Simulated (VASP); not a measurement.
Elastic constants (GPa) of a crystal from VASP with PBE GGA, VASP's PBE PAW potentials (set 64):

|  | xx | yy | zz | yz | xz | xy |
|---|---|---|---|---|---|---|
| xx | 576.1 | 103.5 | -16.5 | 0.0 | 0.0 | 0.0 |
| yy | 103.5 | 576.1 | -16.5 | 0.0 | 0.0 | 0.0 |
| zz | -16.5 | -16.5 | 417.0 | 0.0 | 0.0 | 0.0 |
| yz | 0.0 | 0.0 | 0.0 | 28.7 | 0.0 | 0.0 |
| xz | 0.0 | 0.0 | 0.0 | 0.0 | 28.7 | 0.0 |
| xy | 0.0 | 0.0 | 0.0 | 0.0 | 0.0 | 236.3 |

Finite-difference elastic constants of metals are sensitive to mesh and smearing; shear constants can be off by tens of GPa.

Task: Work out the Voigt, Reuss and Hill moduli, Young's modulus and Poisson's ratio.

Result: All eigenvalues are positive (smallest 28.7 GPa), so the crystal is stable. K_V = (C11+C22+C33+2(C12+C13+C23))/9 = (1569.2 + 2×70.5)/9 = 190.0 GPa; G_V = (1569.2 − 70.5 + 3×293.7)/15 = 158.7 GPa. From the compliances, K_R = 179.1 GPa and G_R = 60.8 GPa. Hill: K = 184.5 GPa, G = 109.7 GPa, E = 9KG/(3K+G) = 274.8 GPa, ν = (3K−2G)/(2(3K+G)) = 0.252. K/G = 1.68, below Pugh's 1.75; universal anisotropy A^U = 8.10.

Task: With a density of 3.13 g/cm³, what are the mean sound speeds?

Result: v_l = √((K+4G/3)/ρ) = 10.28 km/s and v_t = √(G/ρ) = 5.92 km/s. The crystal is AlB2 (AlB2 type), hexagonal.

The compound is AlB2 in the AlB2 type structure. It was relaxed first. The electron count is odd and the run is not spin-polarised, which forces a metal.
